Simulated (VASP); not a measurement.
# NaFeF2 in VASP: single point with PBE+U

Aim: the single point of NaFeF2 with PBE+U.

All numbers are computed with VASP 6.6.1; they aren't measurements. Logs are shortened: lines on timing, memory, paths and dates and some standing lists are left out, and cuts for length are marked.

## (1) The cell of the first run

The cell holds a slab with vacuum, 4 atoms: a = 3.021 Å, b = 3.116 Å, c = 13.805 Å, α = 90.00°, β = 90.00°, γ = 118.49°.

## (2) Single point, PBE+U, collinear spin, ferromagnetic start

POSCAR

```
NaFeF2
1.0
    3.0207740000      0.0000000000      0.0000000000
   -1.4861000000      2.7386570000      0.0000000000
    0.0000000000      0.0000000000     13.8054870000
Na Fe F
1 1 2
Direct
    0.9800250000      0.0610050000      0.0636660000
    0.2874860000      0.5933440000      0.2686090000
    0.9275190000      0.8964410000      0.3345120000
    0.6006530000      0.2658150000      0.1964910000
```

INCAR.step1

```
SYSTEM = NaFeF2
ALGO = Normal
EDIFF = 1E-6
ENCUT = 520
GGA = PE
ISIF = 2
ISMEAR = -1
ISPIN = 2
LASPH = .TRUE.
LCHARG = .TRUE.
LDAU = .TRUE.
LDAUJ = 0 0 0
LDAUL = -1 2 -1
LDAUPRINT = 1
LDAUTYPE = 2
LDAUU = 0 4.42 0
LMAXMIX = 4
LREAL = .FALSE.
LWAVE = .FALSE.
MAGMOM = 0 4 0 0
NBANDS = 26
NELM = 150
PREC = Accurate
SIGMA = 0.018
```

KPOINTS.step1

```
k-points
0
G
  7 7 1
  0 0 0
```

INCAR.step2

```
SYSTEM = NaFeF2
ALGO = Normal
EDIFF = 1E-6
ENCUT = 520
GGA = PE
ICHARG = 11
ISIF = 2
ISMEAR = -5
ISPIN = 2
LASPH = .TRUE.
LCHARG = .FALSE.
LDAU = .TRUE.
LDAUJ = 0 0 0
LDAUL = -1 2 -1
LDAUPRINT = 1
LDAUTYPE = 2
LDAUU = 0 4.42 0
LMAXMIX = 4
LORBIT = 10
LREAL = .FALSE.
LWAVE = .FALSE.
MAGMOM = 0 4 0 0
NBANDS = 26
NEDOS = 2001
NELM = 150
PREC = Accurate
SIGMA = 0.018
```

KPOINTS.step2

```
k-points
0
G
  11 11 1
  0 0 0
```

Potentials or basis: VASP PAW PBE potentials, release 64 (Na_pv, Fe, F).

Started as:

```
> cat potpaw_PBE.64/Na_pv/POTCAR potpaw_PBE.64/Fe/POTCAR potpaw_PBE.64/F/POTCAR > POTCAR
> cp INCAR.step1 INCAR
> cp KPOINTS.step1 KPOINTS
> mpirun -np 1 vasp_std > vasp.out
> cp INCAR.step2 INCAR
> cp KPOINTS.step2 KPOINTS
> mpirun -np 1 vasp_std > vasp.out
```

OUTCAR:

```text
SYSTEM = NaFeF2
   EDIFF = 1E-6
   ENCUT = 520
   GGA = PE
   ICHARG = 11
   ISIF = 2
   ISMEAR = -5
   ISPIN = 2
   LASPH = .TRUE.
   LORBIT = 10
   LREAL = .FALSE.
   NELM = 150
   PREC = Accurate

 ion  position               nearest neighbor table
   1  0.980  0.061  0.064-
   2  0.287  0.593  0.269-   3 1.93   4 1.96   3 1.97   4 2.08   4 2.09   3 2.11
   3  0.928  0.896  0.335-   2 1.93   2 1.97   2 2.11
   4  0.601  0.266  0.196-   2 1.96   2 2.08   2 2.09

  LATTYP: Found a simple monoclinic cell.
 ALAT       =     3.0207740000
 B/A-ratio  =     4.5701820130
 C/A-ratio  =     1.0314854288
 COS(beta)  =    -0.4769432450

  Lattice vectors:

 A1 = (   3.0207740000,   0.0000000000,   0.0000000000)
 A2 = (   0.0000000000,   0.0000000000, -13.8054870000)
 A3 = (  -1.4861000000,   2.7386570000,   0.0000000000)

Analysis of symmetry for initial positions (statically):
=====================================================================
 Subroutine PRICEL returns:
 Original cell was already a primitive cell.

 Routine SETGRP: Setting up the symmetry group for a
 simple monoclinic supercell.

 Subroutine GETGRP returns: Found  1 space group operations
 (whereof  1 operations were pure point group operations)
 out of a pool of  4 trial point group operations.

The static configuration has the point symmetry C_1 .

Analysis of symmetry for dynamics (positions and initial velocities):
=====================================================================
 Subroutine PRICEL returns:
 Original cell was already a primitive cell.

 Routine SETGRP: Setting up the symmetry group for a
 simple monoclinic supercell.

 Subroutine GETGRP returns: Found  1 space group operations
 (whereof  1 operations were pure point group operations)
[... 187 lines left out ...]
  o =  0.1125  v =  0.0000  0.0000  0.0000  0.0000  0.0000 -0.6454  0.1277  0.0363 -0.7376  0.1476      0.0000  0.0000  0.0000  0.0000  0.0000  0.0000  0.0000  0.0000  0.0000  0.0000
  o =  0.1919  v =  0.0000  0.0000  0.0000  0.0000  0.0000 -0.5645  0.3165 -0.4927  0.4508 -0.3677      0.0000  0.0000  0.0000  0.0000  0.0000  0.0000  0.0000  0.0000  0.0000  0.0000
  o =  0.9557  v =  0.0000  0.0000  0.0000  0.0000  0.0000 -0.4866 -0.2276  0.6640  0.4655  0.2319      0.0000  0.0000  0.0000  0.0000  0.0000  0.0000  0.0000  0.0000  0.0000  0.0000
  o =  0.9667  v = -0.3037 -0.1405  0.8892  0.2922  0.1089  0.0000  0.0000  0.0000  0.0000  0.0000      0.0000  0.0000  0.0000  0.0000  0.0000  0.0000  0.0000  0.0000  0.0000  0.0000
  o =  0.9722  v = -0.6378  0.2186 -0.3637  0.6165 -0.1818  0.0000  0.0000  0.0000  0.0000  0.0000      0.0000  0.0000  0.0000  0.0000  0.0000  0.0000  0.0000  0.0000  0.0000  0.0000
  o =  0.9769  v = -0.1553 -0.6820 -0.2764  0.1097  0.6499  0.0000  0.0000  0.0000  0.0000  0.0000      0.0000  0.0000  0.0000  0.0000  0.0000  0.0000  0.0000  0.0000  0.0000  0.0000
  o =  1.0194  v =  0.0996  0.6745  0.0219  0.0907  0.7256  0.0000  0.0000  0.0000  0.0000  0.0000      0.0000  0.0000  0.0000  0.0000  0.0000  0.0000  0.0000  0.0000  0.0000  0.0000
  o =  1.0429  v = -0.6833  0.1117  0.0102 -0.7171  0.0794  0.0000  0.0000  0.0000  0.0000  0.0000      0.0000  0.0000  0.0000  0.0000  0.0000  0.0000  0.0000  0.0000  0.0000  0.0000

 number of electron      28.9999990 magnetization       3.7770608

 Free energy of the ion-electron system (eV)
  ---------------------------------------------------
  ext. energy  EPLUGINS =         0.00000000
  ---------------------------------------------------
  free energy    TOTEN  =       -16.76698773 eV

  energy without entropy =      -16.76698773  energy(sigma->0) =      -16.76698773

 E-fermi :   0.5409     XC(G=0):  -5.3161

 val. band max:        0.5306251422   @ k =   0.0000   0.3636   0.0000
 cond. band min:       0.5670076491   @ k =   0.2727   0.0000   0.0000
 fundamental gap:      0.0363825068
 Fermi energy:         0.5409137827

 spin component 1

 k-point     1 :       0.0000    0.0000    0.0000
  band No.  band energies     occupation
      1     -27.3180      1.00000
      2     -26.0355      1.00000
      3     -25.2509      1.00000
      4     -25.2287      1.00000
      5     -25.2159      1.00000
      6     -10.2602      1.00000
[... 1385 lines left out ...]
     25      10.1236      0.00000
     26      10.5527      0.00000

 [... further k-points ...]

------------------------ aborting loop because EDIFF is reached ----------------------------------------

  FORCE on cell =-STRESS in cart. coord.  units (eV):
  Direction    XX          YY          ZZ          XY          YZ          ZX
  --------------------------------------------------------------------------------------
  -------------------------------------------------------------------------------------
  Total        5.4775987      3.9529275     -0.2215051      0.2418792      1.0199335     -0.1674631
  in kB       76.8410311     55.4525881     -3.1073247      3.3931380     14.3078647     -2.3492118
  external PRESSURE =      43.0620982 kB  Pullay stress =       0.0000000 kB

 VOLUME and BASIS-vectors are now :
 -----------------------------------------------------------------------------
  energy-cutoff  :      520.00
  volume of cell :      114.21
      direct lattice vectors                 reciprocal lattice vectors
     3.020774000  0.000000000  0.000000000     0.331040985  0.179635496  0.000000000
    -1.486100000  2.738657000  0.000000000     0.000000000  0.365142477  0.000000000
     0.000000000  0.000000000 13.805487000     0.000000000  0.000000000  0.072434967

 POSITION                                       TOTAL-FORCE (eV/Angst)
 -----------------------------------------------------------------------------------
      2.86977      0.16707      0.87894         0.021476     -0.045397     -0.634939
     -0.01334      1.62497      3.70828        -0.988675     -0.426601      0.676386
      1.46962      2.45504      4.61810         0.634446      0.710899      1.439249
      1.41941      0.72798      2.71265         0.332752     -0.238901     -1.480697
 -----------------------------------------------------------------------------------
    total drift:                                0.002590      0.005761     -0.030768

  FREE ENERGIE OF THE ION-ELECTRON SYSTEM (eV)
  ---------------------------------------------------
  free  energy   TOTEN  =       -16.7669877331 eV

  energy  without entropy=      -16.7669877331  energy(sigma->0) =      -16.76698773

 total charge

# of ion       s       p       d       tot
------------------------------------------
    1        0.146   5.977   0.000   6.123
    2        0.281   0.374   6.232   6.886
    3        1.738   4.392   0.000   6.130
    4        1.746   4.393   0.000   6.138
--------------------------------------------------
tot          3.910  15.136   6.232  25.277

 magnetization (x)

# of ion       s       p       d       tot
------------------------------------------
    1       -0.003  -0.001   0.000  -0.005
    2        0.019   0.018   3.690   3.727
    3        0.006   0.066   0.000   0.072
    4        0.006   0.050   0.000   0.056
--------------------------------------------------
tot          0.027   0.133   3.690   3.850
```

OUTCAR.step1:

```text
SYSTEM = NaFeF2
   EDIFF = 1E-6
   ENCUT = 520
   GGA = PE
   ISIF = 2
[... 1680 lines left out ...]
      2.86977      0.16707      0.87894         0.020874     -0.048341     -0.518087
     -0.01334      1.62497      3.70828        -0.973919     -0.429496      0.670092
      1.46962      2.45504      4.61810         0.584905      0.698346      1.474928
      1.41941      0.72798      2.71265         0.368140     -0.220509     -1.626934
 -----------------------------------------------------------------------------------
    total drift:                                0.000912      0.000102      0.000774

  FREE ENERGIE OF THE ION-ELECTRON SYSTEM (eV)
  ---------------------------------------------------
  free  energy   TOTEN  =       -16.7692199558 eV

  energy  without entropy=      -16.7684392055  energy(sigma->0) =      -16.76882958
```

OSZICAR.step1:

```text
N       E                     dE             d eps       ncg     rms          rms(c)
DAV:   1     0.307692514803E+03    0.30769E+03   -0.13271E+04  2600   0.105E+03
DAV:   2     0.223273806257E+02   -0.28537E+03   -0.25954E+03  2710   0.307E+02
[... 13 lines left out ...]
DAV:  75    -0.167692360567E+02    0.16906E-04   -0.11105E-04  2964   0.372E-02    0.542E-02
DAV:  76    -0.167692289146E+02    0.71421E-05   -0.79937E-05  2832   0.313E-02    0.527E-02
DAV:  77    -0.167692254200E+02    0.34947E-05   -0.11542E-06  2044   0.749E-03    0.526E-02
DAV:  78    -0.167692226805E+02    0.27395E-05   -0.21151E-06  1994   0.535E-03    0.526E-02
DAV:  79    -0.167692206714E+02    0.20091E-05   -0.14383E-06  1544   0.442E-03    0.525E-02
DAV:  80    -0.167692199558E+02    0.71553E-06   -0.97511E-08  1818   0.203E-03
   1 F= -.16769220E+02 E0= -.16768830E+02  d E =-.780750E-03  mag=     3.7771
```

Wall time 8 min (1 thread of Intel Xeon 6975P-C (Granite Rapids), shared host); peak memory 0.45 GiB.

Results:

| Quantity | Value |
| --- | --- |
| Net moment | 3.78 μB per cell |
| Site moments | Na -0.01; Fe +3.73; F +0.07, +0.06 μB |
| Valence electrons inside the program's atomic spheres | Na 6.12; Fe 6.89; F 6.13, 6.14 |

Levels at points of the mesh, in eV from the Fermi level:
Spin up:
```csv
k point,band 14,band 15,band 16,band 17,band 18,band 19
"(0.00, 0.00, 0.00)",-4.84,-4.16,-3.93,-2.53,0.13,1.81
```
Spin down:
```
           k point  band 11  band 12  band 13  band 14  band 15  band 16
(0.00, 0.00, 0.00)    -7.40    -3.01    -2.49     0.06     0.52     1.32
```

Eigenvalues of the final occupation matrices:
```
    site  spin  trace               eigenvalues
site 2 d     1   4.98  0.97 0.97 0.98 1.02 1.04
site 2 d     2   1.36  0.03 0.07 0.11 0.19 0.96
```

Caveat: only a ferromagnetic start was run, and an antiferromagnetic order may lie lower in energy; tetrahedron occupations give inexact forces and stress in metals.
